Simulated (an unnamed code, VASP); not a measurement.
## WSeS (2H-WSSe bilayer, 2H (AA')): VASP beside the unnamed code

Aim: how closely do two programs agree when they are given the same cell, functional and k mesh? Of the first pair: The structure shown is the start of the unnamed-code relaxation below; VASP solves that cell, so the two are compared at the walk's first step.

Calculated with the unnamed code; plane waves, with VASP 6.6.1 beside it; PBE with D3(BJ).

## 1. The starting structure

The cell holds 6 atoms: 2 Se, 2 W and 2 S. Cell: a = 3.250 Å, b = 3.250 Å, c = 44.319 Å, α = 90.0°, β = 90.0°, γ = 120.0°. Vacuum lies along c. The height across the vacuum is the one that the program set for its solve, not the one typed.

## 2. The unnamed code: relaxation, PBE with D3(BJ)

The unnamed code runs on its default PAW (the set named soft_2) files.

The two programs are compared at the cell with which this relaxation starts, whose forces are those of its first step.

File input.yaml:

```yaml
crystal:
  lattice:
    - [3.25, 0.0, 0.0]
    - [-1.625, 2.8145825623, 0.0]
    - [0.0, 0.0, 28.2596256168]
  atoms:
    - { symbol: Se, position: [0.3333333333, 0.6666666667, 0.3184755567] }
    - { symbol: W, position: [0.0, 0.0, 0.3860886228] }
    - { symbol: S, position: [0.3333333333, 0.6666666667, 0.4460360862] }
    - { symbol: Se, position: [0.0, 0.0, 0.5539639138] }
    - { symbol: W, position: [0.3333333333, 0.6666666667, 0.6215769798] }
    - { symbol: S, position: [0.0, 0.0, 0.6815244433] }
  periodic: [true, true, false]
kpoints:
  mp_grid: { grid: [12, 12, 1] }
hamiltonian:
  xc: pbe
  dispersion: d3bj
scf:
  occupations: { method: fermi_dirac, width: 0.05 }
  convergence: { dr2_threshold: 1.0e-09 }
relax:
  f_tol: 0.004
  max_steps: 90
  cell: {}
output:
  write_potential: true
  write_density: true
  volumetric_format: npy
```

Run with:

```bash
> dft run input.yaml --threads 4 --pin off --max-ram 6144MiB --backend cpu --events-out ev --progress --plain --runs-dir out
```

Numbers of over 12 decimals in the logs are rounded to 6 here.

What it wrote:

```text
Warning: crystal.periodic: the lattice vector that does not repeat stood 0.000° off the slab's normal, 28.260 Å along it as the deck builds it. The run solves the slab on a vector along the normal, 44.319 Å long, with every atom where it was (on the deck's vector they left 18.00 Å outside them, and the widest stretch free of ions among them is 3.05 Å). A fractional position that the run reports is one of the run's ce [...]
Warning: relax.cell: scf.convergence.dr2_threshold = 1e-9 eV is looser than the 1.46180155362e-10 eV advised for a relaxation that steers and ends on the stress (1e-10 eV for each atom of the cell: 6, times the square of relax.cell.stress_2d_tol = 0.05 N/m over 20.3 Å (the atoms' height at the walk's start and 5 Å past either face), 2.468e-2 GPa, over a crystal's default 0.05). What an SCF threshold leaves in a stress goes as its square root, and in the free energy as the threshold itself, and one threshold admits the most on a small cell: [figures from the program's tests cut] Set scf.convergence.dr2_threshold to 1.46180155362e-10 eV or tighter. [rest of the remark cut]
crystal.periodic: the lattice vector that does not repeat stood 0.000° off the slab's normal, 28.260 Å along it as the deck builds it. The run solves the slab on a vector along the normal, 44.319 Å long, with every atom where it was (on the deck's vector they left 18.00 Å outside them, and the widest stretch free of ions among them is 3.05 Å). A fractional position that the run reports is one of the run's cell, which [...]
Engine: dft, aarch64-unknown-linux-gnu
Pseudopotentials: kind: paw
Pseudopotential: Se, paw, valence charge 16, recommended cutoff 420 eV (normal), Se.paw
Pseudopotential: W, paw, valence charge 14, recommended cutoff 420 eV (normal), W.paw
Pseudopotential: S, paw, valence charge 6, recommended cutoff 420 eV (normal), S.paw
Functional definition: PBE
  parameter kappa = 0.804
  parameter beta = 0.066725
  exchange = pbe_x(kappa = kappa, mu = beta*pi^2/3)
  correlation = pbe_c(beta = beta)
Crystal: 6 atoms, lattice volume = 405.406 Å³
[...]
relax step   6: F+E_penalty+E_count = -33518.27246419 eV  Δ(F+E_penalty+E_count) = -6.305e-5 eV  max|allowed force component| = 2.607e-3 eV/Å  Δτ_max = 0.0093 Å  P = -0.006 N/m  Ω = 397.517 Å³  energy of the carried Pulay correction = +3.368e-4 eV  fix = [c, alpha, beta]  reactions: c -0.000 N/m  (11 SCF iters, accepted)
Initial wavefunctions: pseudopotential atomic-orbital guess (no wavefunctions were taken with the density)
iter 1 solved again at ethr=1.30e-7 eV; its pass at ethr=3.10e-3 eV (dr2=9.35e-5 eV) is discarded
SCF iter   1: F=—  HF=-33518.272273 eV  |F-HF|=—  |Δ(HF+E_count)|=         —  Δρ=1.70e-5  dr2=1.65e-7  ethr=1.30e-7  ⟨swp⟩=6.8  Hψ=9542  notcnv=0
preconditioner: auto → Resta (q_TF=auto, 2.052 Å⁻¹)  ε∞=2.7  [insulator: Δε(μ)=1.010 eV  Ē_g=8.571 eV  σ=0.050 eV  W_gap=1.00  n_scr=28 (ndim 8)  ℏωp=11.2 eV  f_vac=0.705  D(μ)=0.00/eV (n_scr^D=0)  ε∞_Penn≈2.7  vacuum switching on, ρ_ref=5.3e-3 e/Å³]
SCF iter   2: F=—  HF=-33518.272075 eV  |F-HF|=—  |Δ(HF+E_count)|=   1.99e-4  Δρ=8.78e-6  dr2=4.38e-8  ethr=2.29e-10  ⟨swp⟩=4.9  Hψ=2589  notcnv=0
SCF iter   3: F=—  HF=-33518.272075 eV  |F-HF|=—  |Δ(HF+E_count)|=   2.74e-8  Δρ=1.29e-6  dr2=1.60e-8  ethr=6.08e-11  ⟨swp⟩=2.8  Hψ=1670  notcnv=0
SCF iter   4: F=—  HF=-33518.272075 eV  |F-HF|=—  |Δ(HF+E_count)|=  5.60e-10  Δρ=6.90e-7  dr2=9.34e-9  ethr=2.23e-11  ⟨swp⟩=3.1  Hψ=1455  notcnv=0
SCF iter   5: F=—  HF=-33518.272075 eV  |F-HF|=—  |Δ(HF+E_count)|=  6.18e-10  Δρ=3.39e-7  dr2=1.11e-9  ethr=1.30e-11  ⟨swp⟩=2.2  Hψ=1113  notcnv=0
SCF iter   6: F=-33518.272075 eV  HF=-33518.272075 eV  |F-HF|=3.86e-10  |Δ(HF+E_count)|=  5.09e-11  Δρ=1.21e-7  dr2=6.99e-11  ethr=1.39e-12  ⟨swp⟩=16.3  Hψ=6834  notcnv=0
SCF 7 converged in 6 iterations: F = -33518.272075 eV  dr2 = 6.99e-11
relax step   7: F+E_penalty+E_count = -33518.27207486 eV  Δ(F+E_penalty+E_count) = +3.893e-4 eV  max|allowed force component| = 2.533e-3 eV/Å  Δτ_max = 0.0000 Å  P = -0.001 N/m  Ω = 397.517 Å³  fix = [c, alpha, beta]  reactions: c -0.000 N/m  stress off target by 1.16e-3 N/m on what of the cell is left free  SCF on the basis re-selected at this cell (its energy is not comparable with the rows above)  (6 SCF iters)
basis re-selected at this cell: Δ(F+E_penalty+E_count) = +3.893e-4 eV, ΔP = +0.005 N/m vs the last step (what re-selecting the basis moved, of the pressure what is left beyond the Pulay correction that the steps carried, after the strain that the cell walked since its last selection, with what the two solves' SCF thresholds leave and, on support functions, any second-order correction that the steps lacked; it is no m [...]
WARN: The output density's exchange-correlation potential varies sharply where the density is thin. Do not read a vacuum level from v_tot or v_xc, or from such a field of the output density. On a cell that repeats whose density bears no net charge and no dipole along the vacuum's axis use v_es (v_loc + v_h of the components); under efield.dipole_correction with no amplitude use v_es + v_field, which holds any externa [...]
SCF converged after 6 iterations
Free energy (F): -33518.272075 eV
Harris-Foulkes:  -33518.272075 eV  (|F-HF|=3.86e-10)
Internal energy: -33518.272072 eV  (E = F + TS)
E sigma→0 (E₀):  -33518.272074 eV
Entropy (-TS):   -0.000002 eV (-0.000 meV/atom)
Fermi energy:    -4.513449 eV
--- Per-component energies (eV) ---
  E_band       = -2284.515730
  E_kinetic    = 1356.266484
  E_local      = -383564.632501  (includes V_loc(G=0)·N_el)
  E_nonlocal   = -1132.740897
  E_hartree    = 190865.723077
  E_xc         = -938.878526
  E_vxc        = -852.061406  (∫ρ·V_xc dr)
  E_paw        = -22148.535060  (= ΣΔE_a)
  E_vpaw       = 177.207553  (= ΣTr[D̂ρ^β])
  E_aug_tail   = -0.001324  (compensation charges beyond the density's cutoff)
  E_ewald      = 182046.849277
  E_disp       = -2.322603  (pairwise vdW)
  E_smearing   = -0.000002  (= −TS)
  E_closure    = 0.000000  (closes the sum)
  Σ components = -33518.272075   (vs F -33518.272075, Δ=0.00e0)
--- Forces (eV/Å), atoms counted from 1 ---
  atom   1  Se     0.00000000     0.00000000     0.00216369
  atom   2  W     -0.00000000    -0.00000000    -0.00128430
  atom   3  S      0.00000000     0.00000000    -0.00253306
  atom   4  Se    -0.00000000    -0.00000000     0.00251184
  atom   5  W      0.00000000     0.00000000     0.00156339
  atom   6  S     -0.00000000     0.00000000    -0.00241953
  max |Σ_I F_I| component: 2.01e-6 eV/Å
--- 2D stress c σ (N/m, compression-positive) ---
       -0.001160       0.000000       0.000000
        0.000000      -0.001160       0.000000
        0.000000       0.000000      -0.000000
  P = ½ c Tr σ = -0.0012 N/m
--- Band table (eV; the first three rows and the last of 19) ---
  k-point 0: bands = ["-79.6236", "-78.9789", "-53.2372", "-53.2372", "-53.2041", "-53.2041", "-53.1915", "-52.6027", "-52.6027", "-52.5736", "-52.5736", "-52.5626", "-43.9210", "-43.7574", "-43.7574", "-43.2745", "-43.1124", "-43.1124", "-20.5968", "-19.9578", "-19.1112", "-18.4145", "-12.2008", "-11.2900", "-8.3857", "-8.3857", "-8.3455", "-7.7213", "-7.7213", "-7.1280", "-6.9322", "-6.9322", "-6.2861", "-6.2861", "-5.6723", "-4.9819", "-2.7658", "-2.7658", "-2.5017", "-2.5017", "-2.0925", "-2.0925", "-1.8577", "-1.8577"]
  k-point 1: bands = ["-79.6226", "-78.9779", "-53.2372", "-53.2368", "-53.2042", "-53.2041", "-53.1913", "-52.6027", "-52.6023", "-52.5738", "-52.5737", "-52.5624", "-43.9172", "-43.7776", "-43.7621", "-43.2706", "-43.1326", "-43.1171", "-20.4851", "-19.8478", "-19.0577", "-18.3644", "-12.0645", "-11.1557", "-8.7691", "-8.4043", "-8.3048", "-8.0254", "-7.6379", "-7.3691", "-7.0853", "-6.9385", "-6.4416", "-6.3671", "-5.6727", "-5.1110", "-2.9276", "-2.8201", "-2.7258", "-2.4738", "-2.2491", "-2.1885", "-2.0450", "-1.8296"]
  k-point 2: bands = ["-79.6200", "-78.9753", "-53.2372", "-53.2358", "-53.2047", "-53.2043", "-53.1908", "-52.6027", "-52.6012", "-52.5742", "-52.5738", "-52.5619", "-43.9066", "-43.8324", "-43.7749", "-43.2601", "-43.1874", "-43.1299", "-20.1652", "-19.5336", "-18.9049", "-18.2221", "-11.6899", "-10.7941", "-9.4463", "-8.8696", "-8.6867", "-8.1660", "-7.9678", "-7.4899", "-7.3460", "-7.1424", "-6.7112", "-6.5329", "-5.9617", "-5.4593", "-3.4940", "-2.9656", "-2.9565", "-2.5572", "-2.3071", "-2.2221", "-2.0561", "-1.4098"]
  k-point 18: bands = ["-79.6076", "-78.9628", "-53.2344", "-53.2336", "-53.2060", "-53.2056", "-53.1884", "-52.5999", "-52.5991", "-52.5756", "-52.5751", "-52.5595", "-43.9780", "-43.9477", "-43.8561", "-43.3328", "-43.3026", "-43.2096", "-18.1269", "-18.0191", "-17.5043", "-17.3313", "-11.3399", "-11.0821", "-10.6799", "-10.4621", "-10.1858", "-9.5709", "-9.5196", "-9.2407", "-8.7418", "-8.5148", "-7.9715", "-7.4424", "-5.7348", "-5.0858", "-3.8980", "-3.2471", "-2.8236", "-1.9402", "-1.9126", "-1.3316", "-0.4409", "0.0889"]
  the weakly bound empty levels are not read free of the cell's end (no_gap_told)
--- Relaxed structure (6 steps of the walk, 5 accepted, 1 SCFs on fresh bases) ---
  F+E_penalty+E_count = -33518.27207486 eV   max|allowed force component| = 2.533e-3 eV/Å   (the final SCF, on the basis selected at the relaxed cell)
  cell:  # Å, volume = 397.5170 Å³
    - [3.218224, 0.0, 0]
    - [-1.609112, 2.787064, 0]
    - [0, 0, 44.319251]
  atoms:
    - { symbol: Se, position: [0.333333, 0.666667, 0.211789] }
    - { symbol: W, position: [0, -2.775557561562892e-17, 0.250570] }
    - { symbol: S, position: [0.333333, 0.666667, 0.285355] }
    - { symbol: Se, position: [0, -2.775557561562892e-17, 0.352579] }
    - { symbol: W, position: [0.333333, 0.666667, 0.391341] }
    - { symbol: S, position: [0, -2.775557561562892e-17, 0.426167] }
```

Elapsed: 66 s, on 4 threads of Arm Neoverse V2, shared host.

## 3. VASP: single point, PBE with D3(BJ), start cell, pair 1

The same cell, functional, mesh and smearing now go to VASP, with its own data sets.

Lines of VASP's logs that name or quote its potential files are left out.

File INCAR:

```
SYSTEM = WSeS
PREC = Accurate
ENCUT = 520
EDIFF = 1E-06
NELM = 120
ISMEAR = -1
SIGMA = 0.05
LREAL = .FALSE.
ALGO = Normal
GGA = PE
IVDW = 12
NBANDS = 24
LASPH = .TRUE.
LORBIT = 11
LWAVE = .FALSE.
LCHARG = .FALSE.
ISIF = 2
LDIPOL = .TRUE.
IDIPOL = 3
DIPOL = 0.5 0.5 0.32
LVHAR = .TRUE.
GGA_COMPAT = .FALSE.
EFERMI = MIDGAP
NELMDL = -8
KPAR = 2
```

File POSCAR:

```
WSeS
1.0
    3.2500000000      0.0000000000      0.0000000000
   -1.6250000000      2.8145830000      0.0000000000
    0.0000000000      0.0000000000     44.3192510000
Se W S
2 2 2
Direct
    0.3333332149      0.6666664298      0.2030720239
    0.0000000000      0.0000000000      0.3532282845
    0.0000000000      0.0000000000      0.2461846659
    0.3333332149      0.6666664298      0.3963409264
    0.3333332149      0.6666664298      0.2844094319
    0.0000000000      0.0000000000      0.4345656925
```

File KPOINTS:

```
Automatic mesh
0
Gamma
12 12 1
0 0 0
```

PAW data sets: Se, W and S (PBE family, release 64).

Run with:

```bash
> mpirun -np 2 vasp_std
```

What it wrote:

```text
[banner, memory and clock lines left out]
running    2 mpi-ranks, on    1 nodes
 distrk:  each k-point on    1 cores,    2 groups
 distr:  one band on    1 cores,    1 groups

 POSCAR found type information on POSCAR SeW S
 POSCAR found :  3 types and       6 ions
 LDA part: xc-table for (Slater+PW92), standard interpolation
 POSCAR, INCAR and KPOINTS ok, starting setup
 FFT: planning ... GRIDC
 FFT: planning ... GRID_SOFT
 FFT: planning ... GRID
 WAVECAR not read
 entering main loop
       N       E                     dE             d eps       ncg     rms          rms(c)
DAV:   1     0.274468128878E+03    0.27447E+03   -0.12128E+04   912   0.111E+03
DAV:   2    -0.721470753434E+01   -0.28168E+03   -0.27173E+03  1448   0.207E+02
DAV:   3    -0.461917271361E+02   -0.38977E+02   -0.38704E+02  1184   0.888E+01
DAV:   4    -0.473054195261E+02   -0.11137E+01   -0.11066E+01  1240   0.183E+01
DAV:   5    -0.473443691654E+02   -0.38950E-01   -0.38921E-01  1296   0.312E+00
DAV:   6    -0.473454613585E+02   -0.10922E-02   -0.10913E-02  1288   0.554E-01
DAV:   7    -0.473455145794E+02   -0.53221E-04   -0.53216E-04  1384   0.102E-01
DAV:   8    -0.473455159671E+02   -0.13876E-05   -0.13876E-05  1176   0.128E-02    0.275E+01
DAV:   9    -0.451255222360E+02    0.22200E+01   -0.16812E+01  1296   0.193E+01    0.117E+01
DAV:  10    -0.448894976906E+02    0.23602E+00   -0.11980E+01  1280   0.171E+01    0.848E+00
DAV:  11    -0.443060465081E+02    0.58345E+00   -0.23585E+00  1280   0.846E+00    0.118E+00
DAV:  12    -0.442964107818E+02    0.96357E-02   -0.23553E-01  1280   0.356E+00    0.578E-01
DAV:  13    -0.442977191730E+02   -0.13084E-02   -0.54424E-02  1192   0.153E+00    0.363E-01
DAV:  14    -0.442961686910E+02    0.15505E-02   -0.11105E-02  1232   0.564E-01    0.232E-01
[...]
DAV:  24    -0.442957849085E+02   -0.28229E-04   -0.73807E-07   800   0.358E-03    0.166E-03
DAV:  25    -0.442958096137E+02   -0.24705E-04   -0.62626E-07   848   0.266E-03    0.104E-03
DAV:  26    -0.442958232452E+02   -0.13632E-04   -0.18479E-07   720   0.161E-03    0.784E-04
DAV:  27    -0.442958351130E+02   -0.11868E-04   -0.31609E-07   784   0.158E-03    0.590E-04
DAV:  28    -0.442958376467E+02   -0.25336E-05   -0.40131E-08   640   0.868E-04    0.619E-04
DAV:  29    -0.442958403594E+02   -0.27127E-05   -0.51577E-08   664   0.672E-04    0.301E-04
DAV:  30    -0.442958419721E+02   -0.16127E-05   -0.43114E-08   616   0.531E-04    0.995E-05
DAV:  31    -0.442958423064E+02   -0.33435E-06   -0.75730E-09   600   0.295E-04
   1 F= -.46451801E+02 E0= -.46451737E+02  d E =-.129538E-03
```

OUTCAR, selected parts (step 3):

```text
ion  position               nearest neighbor table
   1  0.333  0.667  0.203-   3 2.68   3 2.68   3 2.68
   2  0.000  0.000  0.353-   4 2.68   4 2.68   4 2.68
   3  0.000  0.000  0.246-   5 2.53   5 2.53   5 2.53   1 2.68   1 2.68   1 2.68
   4  0.333  0.667  0.396-   6 2.53   6 2.53   6 2.53   2 2.68   2 2.68   2 2.68
   5  0.333  0.667  0.284-   3 2.53   3 2.53   3 2.53
   6  0.000  0.000  0.435-   4 2.53   4 2.53   4 2.53

  LATTYP: Found a hexagonal cell.
 ALAT       =     3.2500000000
 C/A-ratio  =    13.6366926154

 Subroutine GETGRP returns: Found  6 space group operations
 (whereof  6 operations were pure point group operations)

The static configuration has the point symmetry C_3v.

 Found     19 irreducible k-points:

   k-points           NKPTS =     19   k-points in BZ     NKDIM =     19   number of bands    NBANDS=     24

   dimension x,y,z NGX =    24 NGY =   24 NGZ =  336
   dimension x,y,z NGXF=    48 NGYF=   48 NGZF=  672

   ENCUT  =  520.0 eV  38.22 Ry    6.18 a.u.   6.04  6.04 82.40*2*pi/ulx,y,z

   NELECT =      36.0000    total number of electrons

 k-points in reciprocal lattice and weights: Automatic mesh
   0.00000000  0.00000000  0.00000000       0.007
   0.08333333  0.00000000  0.00000000       0.042
   0.16666667  0.00000000  0.00000000       0.042
   0.25000000  0.00000000  0.00000000       0.042
   0.33333333  0.00000000  0.00000000       0.042
   0.41666667  0.00000000  0.00000000       0.042
   0.50000000  0.00000000  0.00000000       0.021
   0.08333333  0.08333333  0.00000000       0.042
   0.16666667  0.08333333  0.00000000       0.083
[...]
0.33333333  0.25000000  0.00000000       0.083
   0.33333333  0.33333333  0.00000000       0.014

 dipolmoment           0.000000      0.000000      0.069599 electrons x Angstroem

 average (electrostatic) potential at core
       1 -60.8232       2 -60.2134       3 -48.6324       4 -48.0091       5 -94.0564
       6 -93.4041

 E-fermi :  -1.7078

 k-point     1 :       0.0000    0.0000    0.0000
  band No.  band energies     occupation
    ...
     14      -3.2015      2.00000
     15      -3.0221      2.00000
     16      -2.5758      2.00000
     17      -2.5758      2.00000
     18      -2.4250      2.00000
     19      -0.0294      0.00000
     20      -0.0294      0.00000
     21       0.2348      0.00000
     22       0.2348      0.00000
     23       0.6241      0.00000
    ...

 k-point     2 :       0.0833    0.0000    0.0000
  band No.  band energies     occupation
    ...
     14      -3.3326      2.00000
     15      -3.0751      2.00000
     16      -2.7166      2.00000
     17      -2.7090      2.00000
     18      -2.4625      2.00000
     19      -0.3362      0.00000
     20      -0.0929      0.00000
     21      -0.0061      0.00000
     22       0.3030      0.00000
     23       0.3313      0.00000
    ...

 k-point     3 :       0.1667    0.0000    0.0000
  band No.  band energies     occupation
    ...
     14      -3.5298      2.00000
     15      -3.3959      2.00000
     16      -3.1116      2.00000
     17      -2.9126      2.00000
     18      -2.6195      2.00000
     19      -0.9504      0.00000
     20      -0.3138      0.00000
     21      -0.2897      0.00000
     22       0.0196      0.00000
     23       0.3436      0.00000
    ...

 Edisp (eV)   -2.15596

  Total      -8.17898    -8.17898   -19.69961     0.00000     0.00000     0.00000
  in kB     -32.32359   -32.32360   -77.85354     0.00000     0.00000     0.00000
  external pressure =      -47.50 kB  Pullay stress =        0.00 kB

  energy-cutoff  :      520.00
  volume of cell :      405.41
      direct lattice vectors                 reciprocal lattice vectors
     3.250000000  0.000000000  0.000000000     0.307692308  0.177646209  0.000000000
    -1.625000000  2.814583000  0.000000000     0.000000000  0.355292418  0.000000000
     0.000000000  0.000000000 44.319251000     0.000000000  0.000000000  0.022563558

 POSITION                                       TOTAL-FORCE (eV/Angst)
 -----------------------------------------------------------------------------------
      0.00000      1.87639      9.00000         0.000000      0.000000      2.768756
      0.00000      0.00000     15.65481         0.000000     -0.000000      2.704579
      0.00000      0.00000     10.91072         0.000000      0.000000     -0.139320
      0.00000      1.87639     17.56553         0.000000     -0.000000     -0.156854
      0.00000      1.87639     12.60481        -0.000000      0.000000     -2.563873
      0.00000      0.00000     19.25963         0.000000      0.000000     -2.613289
 -----------------------------------------------------------------------------------
    total drift:                               -0.000000      0.000612     -0.000120

  FREE ENERGIE OF THE ION-ELECTRON SYSTEM (eV)
  ---------------------------------------------------
  free  energy   TOTEN  =       -46.4518013005 eV

  energy  without entropy=      -46.4516717627  energy(sigma->0) =      -46.45173653

 vacuum level on the upper side and lower side of the slab         3.678         2.302

 total charge
# of ion       s       p       d       tot
------------------------------------------
    1        1.482   2.263   0.049   3.793
    2        1.484   2.258   0.050   3.793
    3        0.493   0.541   3.945   4.979
    4        0.494   0.541   3.944   4.979
    5        1.364   2.281   0.000   3.645
    6        1.362   2.282   0.000   3.644
--------------------------------------------------
tot          6.679  10.166   7.988  24.833

[... 3 further parts left out ...]
```

(Continued in part 2 of 2.)

[Lines on the potential files, build, host, timing and source positions are cut from VASP's logs without a mark.]

[Logs are printed without paths, hosts, clocks, repeated set-up lines and the standing remarks that a program may print on its own settings, such as how far it seeks lower states.]

[Hosts, paths, dates, database ids (printed as entryN), source tags and the programs' standing remarks are cut or masked in the printed files.]

[VASP runs that did not converge can be left out without a line of their own.]
